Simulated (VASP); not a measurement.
Ti3SiPd:

```
CELL_PARAMETERS angstrom
4.23444 0.00000 0.00000
0.00000 4.23444 0.00000
0.00000 0.00000 4.23444
ATOMIC_POSITIONS crystal
Ti 0.50000 0.00000 0.00000
Ti 0.00000 0.00000 0.50000
Ti 0.00000 0.50000 0.00000
Si 0.50000 0.50000 0.50000
Pd 0.00000 0.00000 0.00000
```

The cell was built by a generator and needn't be a form met in nature.

```yaml
Program: VASP 6.6.1
Task: relaxation of cell and atoms
Functional: PBE
Potentials_or_basis: VASP PAW PBE potentials, release 64 (Ti_sv, Si, Pd)
Cutoff: 520 eV
k_mesh: 4 × 4 × 4
Occupations: gaussian, width 0.15 eV
Spin: no spin polarisation
```

At the start: pressure 56.5 GPa; volume 15.19 Å³/atom.

Task: Where does the relaxation end?

Result: Over 10 steps the energy falls by 759.2 meV/atom and the volume is 20.85 Å³/atom (+37.3 %); space group Pm-3m (No. 221, to 0.05 Å).

The path:
```csv
step,energy change (eV),largest force (eV/Å),pressure (GPa),volume (Å³)
1,0.0000,0.0000,56.49,75.93
2,39.1007,0.0000,-49.82,151.26
3,253.1355,0.0000,145.84,99.33
4,71.6175,0.0000,-10.31,131.84
5,112.3837,0.0000,30.20,128.15
6,7.6478,0.0000,-13.43,130.52
7,-3.3298,0.0000,10.32,94.95
8,-3.5321,0.0000,9.44,95.86
9,-3.7297,0.0000,-2.56,106.87
10,-3.7961,0.0000,-0.27,104.24
```

Final structure:
```xyz
5
Lattice="4.7063 0.0000 0.0000 0.0000 4.7063 0.0000 0.0000 0.0000 4.7063" Properties=species:S:1:pos:R:3 pbc="T T T"
Ti    2.3532    0.0000    0.0000
Ti    0.0000    0.0000    2.3532
Ti    0.0000    2.3532    0.0000
Si    2.3532    2.3532    2.3532
Pd    0.0000    0.0000    0.0000
```

Caveat: the k mesh is coarse (spacing up to 0.37 Å⁻¹), so the values aren't converged; the volume moved by over 15 % at a fixed basis, so the end points are rough; the relaxation stopped at a loose force limit of 0.08 eV/Å, so its end isn't a converged minimum.

The PBE cell relaxation behind this (5 atoms in its input) took 4.2 min on one MPI rank of Intel Xeon 6975P-C (Granite Rapids). Launch command: `mpirun -np 1 vasp_std > vasp.out`. The host was shared with other jobs.
